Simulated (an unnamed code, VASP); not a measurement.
# ZrTeSe: VASP beside the unnamed code, part 2 of 3

One calculation is typed for both programs; each brings its own data sets. How far apart do they land? The cell is taken from a series of runs on this material, whose earlier steps may have relaxed, scaled, displaced or heated it; both programs get it as it stands.

VASP 6.6.1 and the unnamed code.

So far: The starting structure; the unnamed code: zone-centre phonons, PBE, pair 1.

## 3. VASP: zone-centre phonons, PBE, pair 1

Level of this step: PBE; plane waves and PAW (Zr_sv, Se, Te) (VASP).

The same cell, functional, mesh and smearing now go to VASP, with its own data sets.

Lines of VASP's logs that name or quote its potential files are left out.

INCAR reads:

```
SYSTEM = ZrTeSe
PREC = Accurate
ENCUT = 500
EDIFF = 1E-08
NELM = 120
ISMEAR = 1
SIGMA = 0.2
LREAL = .FALSE.
ALGO = Normal
GGA = PE
NBANDS = 18
LASPH = .TRUE.
LORBIT = 11
LWAVE = .FALSE.
LCHARG = .FALSE.
ISIF = 2
IBRION = 8
GGA_COMPAT = .FALSE.
NELMDL = -8
KPAR = 2
```

POSCAR reads:

```
ZrTeSe
1.0
    3.8889826561      0.0000000000      0.0000000000
   -1.9444913281      3.5363556636      0.0000000000
    0.0000000000      0.0000000000     30.0000000000
Zr Se Te
1 1 1
Direct
    0.0009050004      0.0018100008      0.3368807664
    0.3292392187      0.6584784374      0.3844427310
    0.6698557810      0.3397115619      0.2753431692
```

KPOINTS reads:

```
Automatic mesh
0
Gamma
12 12 1
0 0 0
```

The projector-augmented-wave data sets are Zr_sv, Se and Te (PBE family, release 64).

Command:

```bash
mpirun -np 2 vasp_std
```

Numbers of over 12 decimals in the logs are rounded to 6 here.

Output:

```text
[banner, memory and clock lines left out]
running    2 mpi-ranks, on    1 nodes
 distrk:  each k-point on    1 cores,    2 groups
 distr:  one band on    1 cores,    1 groups

 POSCAR found type information on POSCAR ZrSeTe
 POSCAR found :  3 types and       3 ions
 LDA part: xc-table for (Slater+PW92), standard interpolation
 POSCAR, INCAR and KPOINTS ok, starting setup
 FFT: planning ... GRIDC
 FFT: planning ... GRID_SOFT
 FFT: planning ... GRID
 WAVECAR not read
 entering main loop
       N       E                     dE             d eps       ncg     rms          rms(c)
DAV:   1     0.180108494027E+03    0.18011E+03   -0.90063E+03  1916   0.905E+02
DAV:   2     0.180235469831E+01   -0.17831E+03   -0.17441E+03  2170   0.207E+02
DAV:   3    -0.186012126948E+02   -0.20404E+02   -0.20353E+02  2668   0.692E+01
DAV:   4    -0.200057880701E+02   -0.14046E+01   -0.14020E+01  2470   0.132E+01
DAV:   5    -0.200349201113E+02   -0.29132E-01   -0.29115E-01  2416   0.245E+00
DAV:   6    -0.200355920554E+02   -0.67194E-03   -0.67184E-03  2296   0.337E-01
DAV:   7    -0.200356091163E+02   -0.17061E-04   -0.17060E-04  2464   0.536E-02
DAV:   8    -0.200356099064E+02   -0.79011E-06   -0.78996E-06  2288   0.899E-03    0.116E+01
DAV:   9    -0.185470887428E+02    0.14885E+01   -0.63013E+00  1726   0.124E+01    0.542E+00
DAV:  10    -0.184907506943E+02    0.56338E-01   -0.71970E-01  2006   0.406E+00    0.223E+00
DAV:  11    -0.184808280049E+02    0.99227E-02   -0.10581E-01  2088   0.173E+00    0.750E-01
DAV:  12    -0.184805269941E+02    0.30101E-03   -0.98733E-03  2258   0.662E-01    0.263E-01
DAV:  13    -0.184798588036E+02    0.66819E-03   -0.13997E-03  2352   0.277E-01    0.967E-02
DAV:  14    -0.184795451785E+02    0.31363E-03   -0.36557E-04  2200   0.101E-01    0.460E-02
[...]
DAV:  23    -0.184798617593E+02   -0.63754E-05   -0.12772E-07  1884   0.865E-04    0.386E-04
DAV:  24    -0.184798664902E+02   -0.47309E-05   -0.14450E-07  1796   0.931E-04    0.302E-04
DAV:  25    -0.184798686181E+02   -0.21278E-05   -0.42274E-08  1858   0.485E-04    0.140E-04
DAV:  26    -0.184798691519E+02   -0.53383E-06   -0.36116E-09  1752   0.178E-04    0.765E-05
DAV:  27    -0.184798694339E+02   -0.28201E-06   -0.60874E-10  1594   0.119E-04    0.269E-05
DAV:  28    -0.184798695309E+02   -0.96997E-07    0.10840E-10  1572   0.808E-05    0.227E-05
DAV:  29    -0.184798695545E+02   -0.23640E-07    0.10403E-09  1384   0.312E-05    0.163E-05
DAV:  30    -0.184798695629E+02   -0.83094E-08    0.11081E-09  1188   0.165E-05
   1 F= -.18479870E+02 E0= -.18480816E+02  d E =0.284021E-02
 Linear response reoptimize wavefunctions to high precision
DAV:   1    -0.184798695668E+02   -0.39468E-08    0.11202E-09  1414   0.104E-05
DAV:   2    -0.184798695668E+02   -0.25466E-10    0.11244E-09  1058   0.309E-06
DAV:   3    -0.184798695668E+02    0.39108E-10    0.11262E-09  1008   0.164E-06
 Linear response DOF=           9
 Linear response progress:
  Degree of freedom:   1/  9
       N       E                     dE             d eps       ncg     rms          rms(c)
RMM:   1    -0.716461262480E+00   -0.71646E+00    0.33248E+00  2786   0.155E+01
RMM:   2    -0.666556494037E+00    0.49905E-01   -0.26410E-01  4333   0.312E+00    0.206E-01
RMM:   3    -0.668702502534E+00   -0.21460E-02   -0.39703E-02  4969   0.968E-01    0.855E-02
RMM:   4    -0.671169911677E+00   -0.24674E-02   -0.70413E-03  6495   0.323E-01    0.543E-02
RMM:   5    -0.671642517737E+00   -0.47261E-03   -0.86329E-04  6597   0.113E-01    0.225E-02
RMM:   6    -0.671626174983E+00    0.16343E-04   -0.14410E-04  6838   0.537E-02    0.276E-03
RMM:   7    -0.671599730901E+00    0.26444E-04   -0.36880E-05  7094   0.269E-02    0.174E-03
RMM:   8    -0.671595399651E+00    0.43313E-05   -0.15579E-05  7261   0.160E-02    0.928E-04
RMM:   9    -0.671602531355E+00   -0.71317E-05   -0.10543E-05  7264   0.104E-02    0.482E-04
RMM:  10    -0.671607211118E+00   -0.46798E-05   -0.74567E-06  7156   0.715E-03    0.171E-04
RMM:  11    -0.671608206519E+00   -0.99540E-06   -0.68317E-06  7372   0.532E-03    0.159E-04
RMM:  12    -0.671608955301E+00   -0.74878E-06   -0.43589E-06  7368   0.411E-03    0.152E-04
RMM:  13    -0.671607021376E+00    0.19339E-05   -0.35956E-06  7124   0.333E-03    0.265E-04
[...]
RMM:   8    -0.817996534487E-01   -0.10020E-05   -0.28113E-06  6851   0.325E-03    0.390E-04
RMM:   9    -0.818012664075E-01   -0.16130E-05    0.18523E-06  6851   0.167E-03    0.249E-04
RMM:  10    -0.818016519151E-01   -0.38551E-06   -0.91762E-07  6941   0.908E-04    0.430E-05
RMM:  11    -0.818013545412E-01    0.29737E-06    0.97928E-07  7018   0.506E-04    0.515E-05
RMM:  12    -0.818013664774E-01   -0.11936E-07   -0.53384E-07  7086   0.288E-04    0.159E-05
RMM:  13    -0.818014204708E-01   -0.53993E-07    0.18885E-07  7087   0.167E-04    0.656E-06
RMM:  14    -0.818014103471E-01    0.10124E-07   -0.24279E-07  6993   0.977E-05    0.924E-06
RMM:  15    -0.818014418834E-01   -0.31536E-07   -0.13263E-08  6864   0.617E-05    0.133E-06
RMM:  16    -0.818014438704E-01   -0.19870E-08   -0.15230E-07  7180   0.387E-05    0.132E-06
RMM:  17    -0.818014445831E-01   -0.71268E-09   -0.78921E-08  7031   0.256E-05    0.145E-06
 first order change of Fermi-energy  -0.10107E-02
 force on displaced ion       2 direction 1 :  -3.848   0.012   0.001
 Linear response progress:
[...]
RMM:   7    -0.112048969420E+00    0.15705E-04   -0.55051E-06  3815   0.892E-03    0.142E-03
RMM:   8    -0.112046881793E+00    0.20876E-05    0.20088E-06  3975   0.450E-03    0.560E-04
RMM:   9    -0.112046442398E+00    0.43939E-06    0.35937E-06  3946   0.246E-03    0.260E-04
RMM:  10    -0.112046186166E+00    0.25623E-06    0.52785E-06  4002   0.134E-03    0.152E-04
RMM:  11    -0.112044867239E+00    0.13189E-05    0.11168E-06  3842   0.885E-04    0.133E-04
RMM:  12    -0.112044657478E+00    0.20976E-06    0.17450E-06  3957   0.526E-04    0.547E-05
RMM:  13    -0.112044284835E+00    0.37264E-06    0.29979E-07  3759   0.379E-04    0.230E-05
RMM:  14    -0.112044253636E+00    0.31199E-07    0.66628E-07  3972   0.206E-04    0.163E-05
RMM:  15    -0.112044281805E+00   -0.28170E-07    0.32247E-07  4003   0.128E-04    0.151E-05
RMM:  16    -0.112044267680E+00    0.14126E-07    0.29699E-07  4018   0.759E-05    0.946E-06
RMM:  17    -0.112044271612E+00   -0.39323E-08    0.63426E-08  3828   0.533E-05    0.432E-06
 first order change of Fermi-energy  -0.13193E+01
 force on displaced ion       2 direction 3 :  -0.000   0.348  -6.550
 Linear response progress:
  Degree of freedom:   7/  9
       N       E                     dE             d eps       ncg     rms          rms(c)
RMM:   1    -0.464870377627E-01   -0.46487E-01   -0.86463E-03  6615   0.813E-01
RMM:   2    -0.433192738700E-01    0.31678E-02   -0.59831E-03  5472   0.288E-01    0.676E-02
RMM:   3    -0.434611655591E-01   -0.14189E-03   -0.59563E-04  5621   0.958E-02    0.449E-02
RMM:   4    -0.435568968829E-01   -0.95731E-04   -0.14945E-04  6018   0.407E-02    0.300E-02
RMM:   5    -0.437199126617E-01   -0.16302E-03   -0.45403E-05  5469   0.313E-02    0.402E-03
RMM:   6    -0.437164421354E-01    0.34705E-05   -0.13739E-05  6206   0.112E-02    0.261E-03
RMM:   7    -0.437182396556E-01   -0.17975E-05   -0.23273E-06  6542   0.537E-03    0.827E-04
RMM:   8    -0.437168839927E-01    0.13557E-05   -0.68148E-07  6710   0.237E-03    0.422E-04
RMM:   9    -0.437175512844E-01   -0.66729E-06   -0.26837E-06  6712   0.131E-03    0.223E-04
RMM:  10    -0.437179029552E-01   -0.35167E-06    0.79862E-07  6900   0.713E-04    0.147E-04
RMM:  11    -0.437181410913E-01   -0.23814E-06   -0.51047E-07  6835   0.416E-04    0.236E-05
RMM:  12    -0.437181286693E-01    0.12422E-07    0.41973E-07  7162   0.234E-04    0.186E-05
RMM:  13    -0.437181552499E-01   -0.26581E-07   -0.26034E-07  7054   0.140E-04    0.104E-05
RMM:  14    -0.437181763528E-01   -0.21103E-07    0.13698E-07  7091   0.872E-05    0.353E-06
RMM:  15    -0.437181761160E-01    0.23676E-09   -0.54508E-08  7117   0.546E-05    0.408E-06
 first order change of Fermi-energy  -0.11608E-02
 force on displaced ion       3 direction 1 :  -2.358  -0.004   0.001
 Linear response progress:
  Degree of freedom:   8/  9
       N       E                     dE             d eps       ncg     rms          rms(c)
RMM:   1    -0.477033450209E-01   -0.47703E-01   -0.75735E-03  3856   0.813E-01
RMM:   2    -0.443529429656E-01    0.33504E-02   -0.59888E-03  3114   0.292E-01    0.686E-02
RMM:   3    -0.445020989204E-01   -0.14916E-03   -0.56242E-04  3244   0.975E-02    0.461E-02
RMM:   4    -0.446015221104E-01   -0.99423E-04   -0.15239E-04  3502   0.411E-02    0.323E-02
RMM:   5    -0.447745605237E-01   -0.17304E-03   -0.45575E-05  3141   0.319E-02    0.479E-03
RMM:   6    -0.447766666175E-01   -0.21061E-05   -0.14009E-05  3674   0.117E-02    0.384E-03
RMM:   7    -0.447753417955E-01    0.13248E-05   -0.88358E-07  3778   0.582E-03    0.117E-03
RMM:   8    -0.447749623550E-01    0.37944E-06   -0.10469E-06  3952   0.276E-03    0.451E-04
RMM:   9    -0.447748181133E-01    0.14424E-06   -0.31888E-06  3951   0.151E-03    0.230E-04
RMM:  10    -0.447751472805E-01   -0.32917E-06    0.28594E-07  4068   0.846E-04    0.918E-05
RMM:  11    -0.447752699679E-01   -0.12269E-06   -0.61782E-07  4094   0.485E-04    0.515E-05
RMM:  12    -0.447753290787E-01   -0.59111E-07    0.34376E-07  4080   0.281E-04    0.145E-05
RMM:  13    -0.447753220083E-01    0.70704E-08   -0.34490E-07  4137   0.170E-04    0.144E-05
RMM:  14    -0.447753553543E-01   -0.33346E-07    0.27672E-08  4002   0.107E-04    0.492E-06
RMM:  15    -0.447753504322E-01    0.49222E-08   -0.11671E-07  4092   0.679E-05    0.559E-06
RMM:  16    -0.447753840893E-01   -0.33657E-07    0.28830E-08  3755   0.509E-05    0.592E-06
RMM:  17    -0.447753784541E-01    0.56352E-08   -0.15349E-08  4011   0.339E-05    0.270E-06
 first order change of Fermi-energy   0.11226E-01
 force on displaced ion       3 direction 2 :   0.000  -2.293   0.334
 Linear response progress:
  Degree of freedom:   9/  9
       N       E                     dE             d eps       ncg     rms          rms(c)
RMM:   1    -0.801725449660E-01   -0.80173E-01    0.11757E-03  3960   0.836E-01
RMM:   2    -0.759817703834E-01    0.41908E-02   -0.63326E-03  3269   0.303E-01    0.125E-01
RMM:   3    -0.759413988755E-01    0.40372E-04   -0.50817E-04  3195   0.104E-01    0.838E-02
RMM:   4    -0.759801451411E-01   -0.38746E-04   -0.16110E-04  3500   0.477E-02    0.558E-02
RMM:   5    -0.760126239297E-01   -0.32479E-04   -0.51581E-05  3472   0.296E-02    0.256E-02
RMM:   6    -0.760328574207E-01   -0.20233E-04   -0.25584E-05  3371   0.209E-02    0.675E-03
RMM:   7    -0.760314034250E-01    0.14540E-05   -0.94612E-06  3821   0.105E-02    0.249E-03
RMM:   8    -0.760298441957E-01    0.15592E-05   -0.85453E-06  3900   0.488E-03    0.159E-03
RMM:   9    -0.760300032801E-01   -0.15908E-06   -0.31970E-06  3914   0.254E-03    0.103E-03
RMM:  10    -0.760306298366E-01   -0.62656E-06   -0.10150E-06  3740   0.185E-03    0.325E-04
RMM:  11    -0.760308516317E-01   -0.22180E-06   -0.20617E-06  3952   0.821E-04    0.122E-04
RMM:  12    -0.760311423803E-01   -0.29075E-06   -0.62071E-08  3996   0.448E-04    0.576E-05
RMM:  13    -0.760316929993E-01   -0.55062E-06   -0.71227E-07  3759   0.312E-04    0.495E-05
RMM:  14    -0.760318969625E-01   -0.20396E-06   -0.24109E-07  3819   0.204E-04    0.681E-05
RMM:  15    -0.760321931367E-01   -0.29617E-06   -0.43766E-07  3558   0.180E-04    0.311E-05
RMM:  16    -0.760322456378E-01   -0.52501E-07   -0.42320E-07  3833   0.915E-05    0.102E-05
RMM:  17    -0.760322625834E-01   -0.16946E-07   -0.18693E-07  3995   0.498E-05    0.526E-06
RMM:  18    -0.760322642910E-01   -0.17076E-08    0.11676E-09  3669   0.348E-05    0.573E-06
 first order change of Fermi-energy  -0.30875E+00
 force on displaced ion       3 direction 3 :  -0.000   0.323  -7.339
 Linear response finished
```

From OUTCAR (step 3):

```text
ion  position               nearest neighbor table
   1  0.001  0.002  0.337-   2 2.70   2 2.70   2 2.73   3 2.94   3 2.94   3 2.98
   2  0.329  0.658  0.384-   1 2.70   1 2.70   1 2.73
   3  0.670  0.340  0.275-   1 2.94   1 2.94   1 2.98

  LATTYP: Found a base centered orthorhombic cell.
 ALAT       =     3.8889826561
 B/A-ratio  =     1.8186533478
 C/A-ratio  =     7.7140997152

 Subroutine GETGRP returns: Found  2 space group operations
 (whereof  2 operations were pure point group operations)

The static configuration has the point symmetry C_1h.

 Found     43 irreducible k-points:

   k-points           NKPTS =     43   k-points in BZ     NKDIM =     43   number of bands    NBANDS=     18

   dimension x,y,z NGX =    28 NGY =   30 NGZ =  224
   dimension x,y,z NGXF=    56 NGYF=   60 NGZF=  448

   ENCUT  =  500.0 eV  36.75 Ry    6.06 a.u.   7.09  7.36 54.70*2*pi/ulx,y,z

   NELECT =      24.0000    total number of electrons

 k-points in reciprocal lattice and weights: Automatic mesh
   0.00000000  0.00000000  0.00000000       0.007
   0.08333333  0.00000000  0.00000000       0.028
   0.16666667  0.00000000  0.00000000       0.028
   0.25000000 -0.00000000  0.00000000       0.028
   0.33333333  0.00000000  0.00000000       0.028
   0.41666667  0.00000000  0.00000000       0.028
   0.50000000 -0.00000000  0.00000000       0.014
   0.00000000  0.08333333  0.00000000       0.014
   0.08333333  0.08333333  0.00000000       0.028
[...]
0.16666667  0.41666667  0.00000000       0.014
   0.00000000  0.50000000  0.00000000       0.007

 average (electrostatic) potential at core
       1 -87.7623       2 -60.9716       3 -96.6359

  Total       -0.3541119     -1.9564316      0.0320218      0.0000000     -0.0025823      0.0000000
  in kB       -1.3751113     -7.5973487      0.1243493      0.0000000     -0.0100278      0.0000000
  external PRESSURE =      -2.9493702 kB  Pullay stress =       0.0000000 kB

  energy-cutoff  :      500.00
  volume of cell :      412.58
      direct lattice vectors                 reciprocal lattice vectors
     3.888982656  0.000000000  0.000000000     0.257136657  0.141388494  0.000000000
    -1.944491328  3.536355664  0.000000000     0.000000000  0.282776987  0.000000000
     0.000000000  0.000000000 30.000000000     0.000000000  0.000000000  0.033333333

 POSITION                                       TOTAL-FORCE (eV/Angst)
 -----------------------------------------------------------------------------------
     -0.00000      0.00640     10.10642        -0.000000      0.000767     -0.000410
     -0.00000      2.32861     11.53328         0.000000     -0.001482      0.013266
      1.94449      1.20134      8.26030        -0.000000      0.000715     -0.012856
 -----------------------------------------------------------------------------------
    total drift:                               -0.000002      0.000139     -0.000108

 Eigenvectors and eigenvalues of the dynamical matrix
 ----------------------------------------------------

   1 f  =    6.707408 THz    42.143887 2PiTHz  223.735043 cm-1    27.739597 meV
             X         Y         Z           dx          dy          dz
     -0.000000  0.006401 10.106423     0.000000   -0.072061    0.816977
     -0.000000  2.328614 11.533282    -0.000000    0.053294   -0.470459
      1.944491  1.201341  8.260295    -0.000000    0.018806   -0.320672

   2 f  =    4.496693 THz    28.253553 2PiTHz  149.993520 cm-1    18.596818 meV
             X         Y         Z           dx          dy          dz
     -0.000000  0.006401 10.106423     0.000000   -0.041753   -0.148935
     -0.000000  2.328614 11.533282    -0.000000    0.120700   -0.704236
      1.944491  1.201341  8.260295     0.000000   -0.060172    0.679660

   3 f  =    4.086007 THz    25.673140 2PiTHz  136.294528 cm-1    16.898360 meV
             X         Y         Z           dx          dy          dz
     -0.000000  0.006401 10.106423     0.491428   -0.000000   -0.000000
     -0.000000  2.328614 11.533282    -0.836008    0.000000    0.000000
      1.944491  1.201341  8.260295     0.244107   -0.000000   -0.000000

   4 f  =    4.034927 THz    25.352194 2PiTHz  134.590678 cm-1    16.687110 meV
             X         Y         Z           dx          dy          dz
     -0.000000  0.006401 10.106423    -0.000000   -0.486956   -0.041915
     -0.000000  2.328614 11.533282     0.000000    0.825816    0.132930
      1.944491  1.201341  8.260295    -0.000000   -0.238117   -0.069099

   5 f  =    2.625973 THz    16.499474 2PiTHz   87.593023 cm-1    10.860146 meV
             X         Y         Z           dx          dy          dz
     -0.000000  0.006401 10.106423     0.673963   -0.000000   -0.000000
     -0.000000  2.328614 11.533282     0.187526   -0.000000   -0.000000
      1.944491  1.201341  8.260295    -0.714568    0.000000    0.000000

   6 f  =    2.573189 THz    16.167822 2PiTHz   85.832338 cm-1    10.641849 meV
             X         Y         Z           dx          dy          dz
     -0.000000  0.006401 10.106423    -0.000000   -0.670901   -0.048023
     -0.000000  2.328614 11.533282    -0.000000   -0.188118   -0.002345
      1.944491  1.201341  8.260295     0.000000    0.714413    0.042488

   7 f/i=    0.000636 THz     0.003995 2PiTHz    0.021208 cm-1     0.002629 meV
             X         Y         Z           dx          dy          dz
     -0.000000  0.006401 10.106423    -0.000000    0.097696   -0.544735
     -0.000000  2.328614 11.533282    -0.000000    0.090992   -0.506774
      1.944491  1.201341  8.260295    -0.000000    0.115748   -0.644377

   8 f/i=    0.002389 THz     0.015011 2PiTHz    0.079689 cm-1     0.009880 meV
             X         Y         Z           dx          dy          dz
     -0.000000  0.006401 10.106423    -0.000000    0.544320    0.097815
     -0.000000  2.328614 11.533282    -0.000000    0.506904    0.090686
      1.944491  1.201341  8.260295    -0.000000    0.644626    0.115888

   9 f/i=    0.007169 THz     0.045044 2PiTHz    0.239129 cm-1     0.029648 meV
             X         Y         Z           dx          dy          dz
     -0.000000  0.006401 10.106423     0.551609    0.000000   -0.000000
     -0.000000  2.328614 11.533282     0.515679    0.000000   -0.000000
      1.944491  1.201341  8.260295     0.655594    0.000000   -0.000000

 ELASTIC MODULI CONTR FROM IONIC RELAXATION (kBar)
 Direction    XX          YY          ZZ          XY          YZ          ZX
 --------------------------------------------------------------------------------
 XX         -77.6617    -50.2784   -103.9662      0.0000     40.7989     -0.0000
 YY         -50.2784    -65.9993    -97.2039      0.0000    -23.0820      0.0000
 ZZ        -103.9662    -97.2039   -174.0619      0.0000      6.3450     -0.0000
 XY           0.0000      0.0000      0.0000    -19.4012      0.0000     39.7957
 YZ          40.7989    -23.0820      6.3450      0.0000   -105.4053      0.0000
 ZX          -0.0000      0.0000     -0.0000     39.7957      0.0000    -86.2395
 --------------------------------------------------------------------------------
```

## 4. Comparison

Known differences besides the potentials themselves: the unnamed code cuts the interaction across the vacuum, VASP repeats the sheet without a dipole correction; the data sets hold 44 valence electrons in the unnamed code (on its PAW soft_1 files) and 24 in VASP; the cutoff is 420 eV in the unnamed code and 500 eV in VASP. Total energies have different zeros and are not compared.

Both answers:

| quantity | unnamed code | VASP | difference |
| --- | --- | --- | --- |
| optical mode 1 (cm⁻¹) | 85.7 | 85.8 | -0.21 % |
| optical mode 2 (cm⁻¹) | 87.3 | 87.6 | -0.32 % |
| optical mode 3 (cm⁻¹) | 134.0 | 134.6 | -0.46 % |
| optical mode 4 (cm⁻¹) | 135.7 | 136.3 | -0.44 % |
| optical mode 5 (cm⁻¹) | 149.9 | 150.0 | -0.08 % |
| optical mode 6 (cm⁻¹) | 223.8 | 223.7 | +0.03 % |

Modes are paired by rising frequency, not by their patterns, so a pair may set unlike modes beside each other; they are those without the splitting of longitudinal modes. Where the cell holds vacuum, a pressure given here is an average over it and none of the material.

[end of part 2 of 3]

[Lines on the potential files, build, host, timing and source positions are cut from VASP's logs without a mark.]

[Logs are printed without paths, hosts, clocks, repeated set-up lines and the standing remarks that a program may print on its own settings, such as how far it seeks lower states.]

[Hosts, paths, dates, database ids (printed as entryN), source tags and the programs' standing remarks are cut or masked in the printed files.]

[VASP runs that did not converge can be left out without a line of their own.]
